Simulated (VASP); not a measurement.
Computed with revPBE GGA, VASP's PBE PAW potentials (set 64) (plane waves; VASP 6.6.1).

A VASP calculation is set up with these files.

File POSCAR:
```
VBiO4
5.7601290
 -0.4418609375   0.4418609375   1.0000000000
  0.4418609375  -0.4418609375   1.0000000000
  0.4418609375   0.4418609375  -1.0000000000
V Bi O
2 2 8
Direct
  0.5000000000   0.5000000000   0.0000000000
  0.2500000000   0.7500000000   0.5000000000
  0.0000000000   0.0000000000   0.0000000000
  0.7500000000   0.2500000000   0.5000000000
  0.1708500000   0.5619000000   0.8910100000
  0.3119000000   0.9208900000   0.8910500000
  0.6708900000   0.2798400000   0.1089900000
  0.0298400000   0.4208500000   0.1089500000
  0.5791500000   0.6881000000   0.6089900000
  0.4381000000   0.3291100000   0.6089500000
  0.0791100000   0.9701600000   0.3910100000
  0.7201600000   0.8291500000   0.3910500000
```

### INCAR
```
ALGO = Normal
EDIFF = 1E-6
ENCUT = 400
GGA = RE
ISIF = 2
ISMEAR = -1
LASPH = .TRUE.
LCHARG = .FALSE.
LMAXMIX = 4
LREAL = .FALSE.
LWAVE = .FALSE.
NELM = 100
PREC = Accurate
SIGMA = 0.02
SYSTEM = VBiO4
```

### KPOINTS
```
Automatic
0
gamma
  4 4 4
```

POTCAR, in this order: V_sv Bi_d O (PBE.64 set). Program: vasp_std.

Output of the run:

### OUTCAR
```
 ion  position               nearest neighbor table
   1  0.500  0.500  0.000-   5 1.72   7 1.72  10 1.72  12 1.72
   2  0.250  0.750  0.500-   9 1.72   8 1.72   6 1.72  11 1.72
   3  0.000  0.000  0.000-  10 2.41   5 2.41   7 2.41  12 2.41   9 2.45   6 2.45  11 2.45   8 2.45
                             4 3.84   4 3.84   4 3.84   4 3.84
   4  0.750  0.250  0.500-   8 2.41   9 2.41  11 2.41   6 2.41   5 2.45   7 2.45  12 2.45  10 2.45
                             3 3.84   3 3.84   3 3.84   3 3.84
   5  0.171  0.562  0.891-   1 1.72   3 2.41   4 2.45
   6  0.312  0.921  0.891-   2 1.72   4 2.41   3 2.45
   7  0.671  0.280  0.109-   1 1.72   3 2.41   4 2.45
   8  0.030  0.421  0.109-   2 1.72   4 2.41   3 2.45
   9  0.579  0.688  0.609-   2 1.72   4 2.41   3 2.45
  10  0.438  0.329  0.609-   1 1.72   3 2.41   4 2.45
  11  0.079  0.970  0.391-   2 1.72   4 2.41   3 2.45
  12  0.720  0.829  0.391-   1 1.72   3 2.41   4 2.45
  LATTYP: Found a body centered tetragonal cell.
 ALAT       =     5.0903520000
 C/A-ratio  =     2.2631554753
 Subroutine PRICEL returns:
 Original cell was already a primitive cell.
 Subroutine GETGRP returns: Found  8 space group operations
The static configuration has the point symmetry S_4 .
 The point group associated with its full space group is C_4h.
The dynamic configuration has the point symmetry S_4 .
 Subroutine INISYM returns: Found  8 space group operations
 Subroutine IBZKPT returns following result:
 Found     14 irreducible k-points:

 Following reciprocal coordinates:
            Coordinates               Weight
  0.000000  0.000000  0.000000      1.000000
  0.250000 -0.000000  0.000000      8.000000
  0.500000 -0.000000  0.000000      4.000000
  0.250000  0.250000  0.000000      8.000000
  0.500000  0.250000  0.000000      8.000000
  0.500000 -0.250000 -0.250000      8.000000
 -0.250000  0.250000  0.000000      4.000000
  0.500000  0.500000  0.000000      2.000000
  0.250000  0.250000  0.250000      2.000000
 -0.250000  0.250000  0.250000      4.000000
  0.500000  0.500000  0.250000      4.000000
 -0.250000  0.500000  0.250000      8.000000
 -0.250000 -0.250000  0.250000      2.000000
  0.500000  0.500000  0.500000      1.000000
   k-points           NKPTS =     14   k-points in BZ     NKDIM =     14   number of bands    NBANDS=     62
   number of dos      NEDOS =    301   number of ions     NIONS =     12
   total plane-waves  NPLWV = 110592
   dimension x,y,z NGX =    48 NGY =   48 NGZ =   48
   dimension x,y,z NGXF=    96 NGYF=   96 NGZF=   96
   ions per type =               2   2   8
   PREC   = accura    normal or accurate (medium, high low for compatibility)
   ISTART =      0    job   : 0-new  1-cont  2-samecut
   ICHARG =      2    charge: 1-file 2-atom 10-const
   ISPIN  =      1    spin polarized calculation?
   LNONCOLLINEAR =      F non collinear calculations
   LSORBIT =      F    spin-orbit coupling
   INIWAV =      1    electr: 0-lowe 1-rand  2-diag
   ENCUT  =  400.0 eV  29.40 Ry    5.42 a.u.  11.08 11.08 11.08*2*pi/ulx,y,z
   NELM   =    100;   NELMIN=  2; NELMDL= -5     # of ELM steps
   EDIFF  = 0.1E-05   stopping-criterion for ELM
   LREAL  =      F    real-space projection
   NLSPLINE    = F    spline interpolate recip. space projectors
   LMAXMIX     =    4 max onsite mixed and CHGCAR
   VOSKOWN=      0    Vosko Wilk Nusair interpolation
   EDIFFG = 0.1E-04   stopping-criterion for IOM
   NSW    =      0    number of steps for IOM
   NBLOCK =      1;   KBLOCK =      1    inner block; outer block
   IBRION =     -1    ionic relax: 0-MD 1-quasi-New 2-CG
   NFREE  =      0    steps in history (QN), initial steepest desc. (CG)
   ISIF   =      2    stress and relaxation
   ISYM   =      2    0-nonsym 1-usesym 2-fastsym
   TEIN   =    0.0    initial temperature
   TEBEG  =    0.0;   TEEND  =   0.0 temperature during run
   SMASS  =  -3.00    Nose mass-parameter (am)
   PSTRESS=    0.0 pullay stress
...
```

OSZICAR:
```
       N       E                     dE             d eps       ncg     rms          rms(c)
DAV:   1     0.142338744541E+04    0.14234E+04   -0.48483E+04  1768   0.168E+03
DAV:   2     0.136824932021E+03   -0.12866E+04   -0.12334E+04  1826   0.541E+02
DAV:   3    -0.949826210870E+02   -0.23181E+03   -0.22178E+03  2086   0.224E+02
DAV:   4    -0.109631655856E+03   -0.14649E+02   -0.14576E+02  1926   0.618E+01
DAV:   5    -0.110300490098E+03   -0.66883E+00   -0.66790E+00  2544   0.131E+01    0.711E+01
DAV:   6    -0.962188568438E+02    0.14082E+02   -0.23841E+02  2584   0.104E+02    0.414E+01
DAV:   7    -0.894045836620E+02    0.68143E+01   -0.16409E+02  2264   0.101E+02    0.320E+01
DAV:   8    -0.878165964680E+02    0.15880E+01   -0.27366E+01  2252   0.219E+01    0.205E+01
DAV:   9    -0.847458325154E+02    0.30708E+01   -0.87288E+00  2388   0.182E+01    0.358E+00
DAV:  10    -0.847797094633E+02   -0.33877E-01   -0.95953E-01  2282   0.490E+00    0.288E+00
DAV:  11    -0.848444175999E+02   -0.64708E-01   -0.46382E-01  2134   0.578E+00    0.402E+00
DAV:  12    -0.847664732276E+02    0.77944E-01   -0.19517E-01  1974   0.394E+00    0.237E-01
DAV:  13    -0.847667164528E+02   -0.24323E-03   -0.12391E-02  2432   0.635E-01    0.283E-01
DAV:  14    -0.847669334137E+02   -0.21696E-03   -0.11987E-03  2050   0.238E-01    0.124E-01
DAV:  15    -0.847668828210E+02    0.50593E-04   -0.61743E-04  1990   0.237E-01    0.697E-02
DAV:  16    -0.847668644467E+02    0.18374E-04   -0.75590E-05  1896   0.589E-02    0.182E-02
DAV:  17    -0.847668601761E+02    0.42706E-05   -0.17506E-05  2090   0.353E-02    0.918E-03
DAV:  18    -0.847668596868E+02    0.48937E-06   -0.27008E-06  1468   0.109E-02
   1 F= -.84766860E+02 E0= -.84766860E+02  d E =-.304197E-13
```

**OUTCAR**
```
------------------------ aborting loop because EDIFF is reached ----------------------------------------
  FORCE on cell =-STRESS in cart. coord.  units (eV):
  Direction    XX          YY          ZZ          XY          YZ          ZX
  --------------------------------------------------------------------------------------
  Total        5.6461530      5.6461530      5.4205780      0.0000005      0.0000000      0.0000000
  in kB       60.6087586     60.6087586     58.1873180      0.0000053      0.0000000      0.0000000
  external PRESSURE =      59.8016117 kB  Pullay stress =       0.0000000 kB
  volume of cell :      149.25
      direct lattice vectors                 reciprocal lattice vectors
    -2.545176000  2.545176000  5.760129000     0.000000000  0.196450069  0.086803612
     2.545176000 -2.545176000  5.760129000     0.196450069  0.000000000  0.086803612
     2.545176000  2.545176000 -5.760129000     0.196450069  0.196450069  0.000000000
 POSITION                                       TOTAL-FORCE (eV/Angst)
 -----------------------------------------------------------------------------------
      0.00000      0.00000      5.76013         0.000000      0.000000      0.000000
      2.54518     -0.00000      2.88006         0.000000      0.000000      0.000000
      0.00000      0.00000      0.00000         0.000000      0.000000      0.000000
     -0.00000      2.54518      2.88006         0.000000      0.000000      0.000000
      3.26307      1.27249     -0.91160         0.120786     -0.217659     -0.225050
      3.81787      0.71789      1.96847         0.217659      0.120786     -0.225050
     -0.71789      1.27269      4.84853        -0.120786      0.217659     -0.225050
      1.27249     -0.71789      1.96847        -0.217659     -0.120786     -0.225050
      1.82728      1.27269      3.79166        -0.120786      0.217659      0.225050
      1.27249      1.82728      0.91160        -0.217659     -0.120786      0.225050
      3.26307     -1.27269      3.79166         0.120786     -0.217659      0.225050
      1.27269      0.71789      6.67173         0.217659      0.120786      0.225050
 -----------------------------------------------------------------------------------
    total drift:                                0.000000     -0.000000      0.000000
  FREE ENERGIE OF THE ION-ELECTRON SYSTEM (eV)
  ---------------------------------------------------
  free  energy   TOTEN  =       -84.7668596868 eV

  energy  without entropy=      -84.7668596868  energy(sigma->0) =      -84.76685969
```
(Selected blocks of OUTCAR.)

OUTCAR:
```
 val. band max:        5.1485524930   @ k =   0.5000   0.2500   0.0000

 cond. band min:       7.3709271204   @ k =  -0.2500   0.2500   0.2500


 Fermi energy:         5.7433139481

 k-point     1 :       0.0000    0.0000    0.0000
  band No.  band energies     occupation
      1     -59.2193      2.00000
      2     -59.2185      2.00000
      3     -33.1343      2.00000
      4     -33.1343      2.00000
      5     -33.1319      2.00000
      6     -33.1319      2.00000
      7     -33.1108      2.00000
      8     -33.0985      2.00000
      9     -16.8723      2.00000
     10     -16.8154      2.00000
     11     -16.8154      2.00000
     12     -16.8046      2.00000
     13     -16.8018      2.00000
     14     -16.7886      2.00000
     15     -16.7857      2.00000
     16     -16.7857      2.00000
     17     -16.7829      2.00000
     18     -16.7511      2.00000
     19     -13.1959      2.00000
     20     -12.0159      2.00000
     21     -11.6338      2.00000
     22     -11.6338      2.00000
     23     -11.5678      2.00000
     24     -11.4284      2.00000
     25     -11.4284      2.00000
     26     -11.3959      2.00000
     27      -4.6567      2.00000
     28      -3.6742      2.00000
     29      -0.2944      2.00000
     30       0.3041      2.00000
     31       0.3041      2.00000
     32       0.3379      2.00000
     33       1.0604      2.00000
     34       1.4963      2.00000
     35       1.4963      2.00000
     36       1.8090      2.00000
     37       1.8181      2.00000
     38       2.1544      2.00000
     39       2.1544      2.00000
     40       2.2189      2.00000
     41       2.8087      2.00000
     42       2.8392      2.00000
     43       3.0271      2.00000
     44       3.0271      2.00000
     45       3.2590      2.00000
     46       3.2590      2.00000
     47       3.5086      2.00000
     48       3.5345      2.00000
     49       4.2104      2.00000
     50       4.4467      2.00000
     51       4.4467      2.00000
...
```

At this cut-off the stress carries a Pulay error, which pulls relaxed volumes low.  Unless said otherwise, spin-orbit coupling is left out, though it shifts the bands of the heavy elements here.

The structure comes from a computed database's VBiO4 entry; how it stands against other phases isn't given here. The cell was not relaxed at this level. The k-mesh is coarse (spacing up to 0.44 per Å, 2π included), so the numbers may not be converged in it. The run is one of a series of settings (KPOINTS 4×4×4 Γ-centred mesh against the base run), some of them coarse on purpose. The run is not spin-polarised, so no magnetic state was tried.
